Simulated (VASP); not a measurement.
These are PBEsol GGA, VASP's PBE PAW potentials (set 64) (plane waves; VASP 6.6.1) values and carry that method's errors.

VASP input:

File KPOINTS:
```
Automatic mesh
0
Gamma
6 6 6
0 0 0
```

### POSCAR
```
V3Si
1
    4.6466764439     0.0000000000    -0.0000000000
    0.0000000000     4.6466764439     0.0000000000
   -0.0000000000    -0.0000000000     4.6466764439
V Si
6 2
Direct
  0.2500000000   0.0000000000   0.5000000000
  0.5000000000   0.2500000000   0.0000000000
  0.5000000000   0.7500000000   0.0000000000
  0.7500000000   0.0000000000   0.5000000000
  0.0000000000   0.5000000000   0.7500000000
  0.0000000000   0.5000000000   0.2500000000
  0.5000000000   0.5000000000   0.5000000000
  0.0000000000   0.0000000000   0.0000000000
```

**INCAR**
```
ALGO=Normal
EDIFF=1E-6
EDIFFG=-0.02
ENCUT=400
GGA=PS
IBRION=2
ISIF=3
ISMEAR=1
LASPH=.TRUE.
LCHARG=.FALSE.
LMAXMIX=4
LREAL=.FALSE.
LWAVE=.FALSE.
NELM=100
NSW=60
PREC=Accurate
SIGMA=0.1
SYSTEM=V3Si
```

POTCAR, in this order: V_sv Si (PBE.64 set). Program: vasp_std.

What VASP printed:

File OSZICAR:
```
       N       E                     dE             d eps       ncg     rms          rms(c)
DAV:   1     0.117924844380E+04    0.11792E+04   -0.44328E+04  2088   0.159E+03
DAV:   2    -0.481351501964E+01   -0.11841E+04   -0.11660E+04  2040   0.588E+02
DAV:   3    -0.814860795836E+02   -0.76673E+02   -0.74442E+02  2633   0.153E+02
DAV:   4    -0.837647162810E+02   -0.22786E+01   -0.22548E+01  2504   0.253E+01
DAV:   5    -0.838080715740E+02   -0.43355E-01   -0.43263E-01  2472   0.353E+00    0.554E+01
DAV:   6    -0.738708450122E+02    0.99372E+01   -0.77906E+01  2293   0.527E+01    0.686E+00
DAV:   7    -0.735058528272E+02    0.36499E+00   -0.32681E+00  2383   0.111E+01    0.657E+00
DAV:   8    -0.734115923167E+02    0.94261E-01   -0.40067E-01  2318   0.222E+00    0.697E-01
DAV:   9    -0.734071254045E+02    0.44669E-02   -0.22970E-02  2600   0.620E-01    0.501E-01
DAV:  10    -0.734061146052E+02    0.10108E-02   -0.33338E-03  2556   0.377E-01    0.142E-01
DAV:  11    -0.734061279281E+02   -0.13323E-04   -0.12484E-04  2557   0.666E-02    0.497E-02
DAV:  12    -0.734061197137E+02    0.82144E-05   -0.14796E-05  2066   0.189E-02    0.179E-02
DAV:  13    -0.734061201666E+02   -0.45290E-06   -0.46691E-06  1809   0.659E-03
   1 F= -.73406120E+02 E0= -.73403399E+02  d E =-.734061E+02
       N       E                     dE             d eps       ncg     rms          rms(c)
DAV:   1    -0.734790333124E+02   -0.72914E-01   -0.16598E+00  2107   0.109E+01    0.315E+00
DAV:   2    -0.734093565934E+02    0.69677E-01   -0.55832E-01  2162   0.477E+00    0.714E-01
DAV:   3    -0.734063369650E+02    0.30196E-02   -0.15113E-02  2240   0.711E-01    0.311E-01
DAV:   4    -0.734056114798E+02    0.72549E-03   -0.70010E-03  2267   0.256E-01    0.776E-02
DAV:   5    -0.734054719755E+02    0.13950E-03   -0.66777E-04  2479   0.110E-01    0.639E-02
DAV:   6    -0.734054661179E+02    0.58576E-05   -0.48752E-05  2381   0.411E-02    0.157E-02
DAV:   7    -0.734054601116E+02    0.60064E-05   -0.45650E-05  1872   0.199E-02    0.411E-03
DAV:   8    -0.734054595143E+02    0.59728E-06   -0.16413E-06  1692   0.669E-03
   2 F= -.73405460E+02 E0= -.73402773E+02  d E =0.660652E-03
       N       E                     dE             d eps       ncg     rms          rms(c)
DAV:   1    -0.734333065962E+02   -0.27846E-01   -0.60221E-01  2110   0.660E+00    0.187E+00
DAV:   2    -0.734081314070E+02    0.25175E-01   -0.20645E-01  2144   0.288E+00    0.425E-01
DAV:   3    -0.734069988664E+02    0.11325E-02   -0.57623E-03  2164   0.434E-01    0.181E-01
DAV:   4    -0.734067374052E+02    0.26146E-03   -0.25177E-03  2246   0.153E-01    0.473E-02
DAV:   5    -0.734066856600E+02    0.51745E-04   -0.24712E-04  2472   0.689E-02    0.377E-02
DAV:   6    -0.734066824574E+02    0.32026E-05   -0.17984E-05  2376   0.251E-02    0.895E-03
DAV:   7    -0.734066805690E+02    0.18884E-05   -0.14196E-05  1858   0.113E-02    0.235E-03
DAV:   8    -0.734066809572E+02   -0.38824E-06   -0.49641E-07  1192   0.388E-03
   3 F= -.73406681E+02 E0= -.73403974E+02  d E =-.560791E-03
```

File OUTCAR:
```
------------------------ aborting loop because EDIFF is reached ----------------------------------------
  FORCE on cell =-STRESS in cart. coord.  units (eV):
  Direction    XX          YY          ZZ          XY          YZ          ZX
  --------------------------------------------------------------------------------------
  Total       -0.0017047     -0.0017047     -0.0017047      0.0000000      0.0000000      0.0000000
  in kB       -0.0273018     -0.0273018     -0.0273018      0.0000000      0.0000000      0.0000000
  external PRESSURE =      -0.0273018 kB  Pullay stress =       0.0000000 kB
  volume of cell :      100.04
      direct lattice vectors                 reciprocal lattice vectors
     4.642221243 -0.000000000  0.000000000     0.215414119 -0.000000000  0.000000000
     0.000000000  4.642221243  0.000000000     0.000000000  0.215414119 -0.000000000
    -0.000000000  0.000000000  4.642221243    -0.000000000 -0.000000000  0.215414119
  FREE ENERGIE OF THE ION-ELECTRON SYSTEM (eV)
  ---------------------------------------------------
  free  energy   TOTEN  =       -73.4066809572 eV

  energy  without entropy=      -73.3985597878  energy(sigma->0) =      -73.40397390

 reached required accuracy - stopping structural energy minimisation
```
(Selected blocks of OUTCAR.)

**CONTCAR**
```
V3Si
   1.00000000000000
     4.6422212433737817   -0.0000000000000000    0.0000000000000000
     0.0000000000000000    4.6422212433737817    0.0000000000000000
    -0.0000000000000000    0.0000000000000000    4.6422212433737817
  V               Si
     6     2
Direct
     0.2500000000000000    0.0000000000000000    0.5000000000000000
     0.5000000000000000    0.2500000000000000    0.0000000000000000
     0.5000000000000000    0.7500000000000000    0.0000000000000000
     0.7500000000000000    0.0000000000000000    0.5000000000000000
     0.0000000000000000    0.5000000000000000    0.7500000000000000
     0.0000000000000000    0.5000000000000000    0.2500000000000000
     0.5000000000000000    0.5000000000000000    0.5000000000000000
     0.0000000000000000    0.0000000000000000    0.0000000000000000
```

The compound is V3Si in the A15 structure. This run relaxes it. Symmetry was kept, so distortions that lower it aren't found. The start is the result of an earlier pass. The run is not spin-polarised, so no magnetic state was tried.
